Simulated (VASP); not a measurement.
Data:

```
FeSi
1.0
    4.40456     0.00000     0.00000
    0.00000     4.40456     0.00000
    0.00000     0.00000     4.40456
Fe Si
4 4
Cartesian
  3.80000   2.80684   1.59772
  1.59772   3.80000   2.80684
  0.60456   0.60456   0.60456
  2.80684   1.59772   3.80000
  0.69986   1.50243   2.90214
  2.90214   0.69986   1.50243
  3.70471   3.70471   3.70471
  1.50243   2.90214   0.69986
```

Method: PBEsol GGA, VASP's PBE PAW potentials (set 64) (plane waves; VASP). Numerical set-up: 480 eV cut-off, 8×8×8 Γ-centred mesh, Gaussian smearing of 0.050 eV, potentials Fe Si.

Each row applies one change to this cell, which was relaxed at other settings and keeps the small stress of the first row; at a fixed cut-off the stress holds a Pulay part, so it need not integrate to ΔE exactly. Stress is in GPa, positive when the cell is compressed; gaps are those on the k-mesh, and 0.00 means metallic.

| change | ΔE (meV/atom) | σxx | σyy | σzz | largest shear component, with its sign (GPa) | largest force (eV/Å) | gap (eV) |
|---|---|---|---|---|---|---|---|
| none | 0.0 | 0.31 | 0.31 | 0.31 | 0.00 | 0.005 | 0.14 |
| isotropic strain of +0.5 % with the ions relaxed | 1.5 | -3.20 | -3.20 | -3.20 | 0.00 | 0.005 | 0.14 |
| isotropic strain of -0.5 % with the ions relaxed | 2.2 | 4.05 | 4.05 | 4.05 | 0.00 | 0.001 | 0.14 |
| isotropic strain of +1.0 % with the ions relaxed | 6.3 | -6.38 | -6.38 | -6.38 | 0.00 | 0.002 | 0.14 |
| isotropic strain of -1.0 % with the ions relaxed | 8.2 | 8.10 | 8.10 | 8.10 | 0.00 | 0.002 | 0.14 |
| isotropic strain of +1.5 % with the ions relaxed | 14.4 | -9.39 | -9.39 | -9.39 | 0.00 | 0.003 | 0.14 |
| isotropic strain of -1.5 % with the ions relaxed | 18.2 | 12.47 | 12.47 | 12.47 | 0.00 | 0.004 | 0.14 |
| isotropic strain of +2.0 % with the ions relaxed | 25.5 | -12.13 | -12.13 | -12.13 | 0.00 | 0.003 | 0.15 |
| isotropic strain of -2.0 % with the ions relaxed | 32.5 | 17.19 | 17.19 | 17.19 | 0.00 | 0.002 | 0.14 |
| isotropic strain of +2.5 % with the ions relaxed | 39.5 | -14.64 | -14.64 | -14.64 | 0.00 | 0.003 | 0.15 |
| isotropic strain of -2.5 % with the ions relaxed | 51.3 | 22.22 | 22.22 | 22.22 | 0.00 | 0.002 | 0.14 |
| isotropic strain of +3.0 % with the ions relaxed | 56.2 | -16.93 | -16.93 | -16.93 | 0.00 | 0.002 | 0.15 |
| isotropic strain of -3.0 % with the ions relaxed | 74.9 | 27.66 | 27.66 | 27.66 | 0.00 | 0.002 | 0.14 |

Failed runs are left out, and for metals the shear rows, which the mesh's noise covers.

The compound is FeSi in the B20 structure. The run is not spin-polarised, so no magnetic state was tried.
